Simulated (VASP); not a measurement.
Data:

```yaml
crystal:
  lattice:
    - [1.79302, -3.10560, 0.00000]
    - [1.79302, 3.10560, 0.00000]
    - [0.00000, 0.00000, 5.78340]
  atoms:
    - { symbol: In, position: [0.66667, 0.33333, 0.49985] }
    - { symbol: In, position: [0.33333, 0.66667, 0.99985] }
    - { symbol: N, position: [0.66667, 0.33333, 0.87915] }
    - { symbol: N, position: [0.33333, 0.66667, 0.37915] }
```

The numbers are results of PBE GGA, VASP's PBE PAW potentials (set 64) (plane waves; VASP 6.6.1), not measurements. Numerical set-up: 600 eV cut-off, 10×10×6 Γ-centred mesh, first-order Methfessel-Paxton smearing of 0.10 eV, potentials In_d N.

Each row applies one change to this cell, which was relaxed at other settings and keeps the small stress of the first row; at a fixed cut-off the stress holds a Pulay part, so it need not integrate to ΔE exactly. Stress is in GPa, positive when the cell is compressed.

```json
[
 {"change": "none", "ΔE (meV/atom)": "0.0", "σxx": "-0.24", "σyy": "-0.24", "σzz": "0.05", "largest shear component, with its sign (GPa)": "0.00", "largest force (eV/Å)": "0.002"},
 {"change": "biaxial strain of -1.5 % in the xz plane", "ΔE (meV/atom)": "7.4", "σxx": "4.55", "σyy": "1.68", "σzz": "5.16", "largest shear component, with its sign (GPa)": "0.00", "largest force (eV/Å)": "0.164"},
 {"change": "isotropic strain of -1.5 %", "ΔE (meV/atom)": "13.1", "σxx": "5.91", "σyy": "5.91", "σzz": "6.06", "largest shear component, with its sign (GPa)": "0.00", "largest force (eV/Å)": "0.001"},
 {"change": "atom 2 (In) moved by 0.100 Å along z", "ΔE (meV/atom)": "19.3", "σxx": "-1.26", "σyy": "-1.26", "σzz": "3.38", "largest shear component, with its sign (GPa)": "0.00", "largest force (eV/Å)": "1.639"},
 {"change": "atom 1 (In) moved by -0.025 Å along x", "ΔE (meV/atom)": "0.7", "σxx": "-0.20", "σyy": "-0.22", "σzz": "0.06", "largest shear component, with its sign (GPa)": "0.48", "largest force (eV/Å)": "0.233"},
 {"change": "biaxial strain of +1.5 % in the xz plane", "ΔE (meV/atom)": "6.3", "σxx": "-4.33", "σyy": "-1.86", "σzz": "-4.20", "largest shear component, with its sign (GPa)": "0.00", "largest force (eV/Å)": "0.129"},
 {"change": "atom 2 (In) moved by 0.050 Å along z", "ΔE (meV/atom)": "4.5", "σxx": "-0.79", "σyy": "-0.79", "σzz": "1.47", "largest shear component, with its sign (GPa)": "0.00", "largest force (eV/Å)": "0.748"},
 {"change": "atom 3 (N) moved by 0.025 Å along z", "ΔE (meV/atom)": "0.9", "σxx": "0.07", "σyy": "0.07", "σzz": "-0.50", "largest shear component, with its sign (GPa)": "0.00", "largest force (eV/Å)": "0.274"},
 {"change": "isotropic strain of -0.5 %", "ΔE (meV/atom)": "1.4", "σxx": "1.67", "σyy": "1.67", "σzz": "1.91", "largest shear component, with its sign (GPa)": "0.00", "largest force (eV/Å)": "0.001"}
]
```

Failed runs are left out, and for metals the shear rows, which the mesh's noise covers.

The compound is InN in the wurtzite structure.
